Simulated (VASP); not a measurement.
Given:

```xyz
2
Lattice="0.0000 2.3932 2.3932 2.3932 0.0000 2.3932 2.3932 2.3932 0.0000" Properties=species:S:1:pos:R:3 pbc="T T T"
Cu     4.7864     4.7864     4.7864
F      1.1966     1.1966     1.1966
```

Calculation: r2SCAN meta-GGA, VASP's PBE PAW potentials (set 64) (plane waves; VASP). Numerical set-up: 520 eV cut-off, 15×15×15 Γ-centred mesh, tetrahedra with Blöchl corrections, potentials Cu F.

Q: Estimate the energy per atom (σ→0), band gap (over mesh and band path) with the smallest direct gap where there is one.

A: 
| Property | Value |
|---|---|
| band gap (over mesh and band path) | none (metal, semimetal or under 0.01 eV) |
| energy per atom (σ→0) | -7.902 eV/atom |

Total energies compare only between runs with the same potentials, cut-off and functional.

The structure was generated: CuF was put into the zinc blende type (F-43m), which need not be its known phase. It was relaxed first, which changed the volume by +32 %.
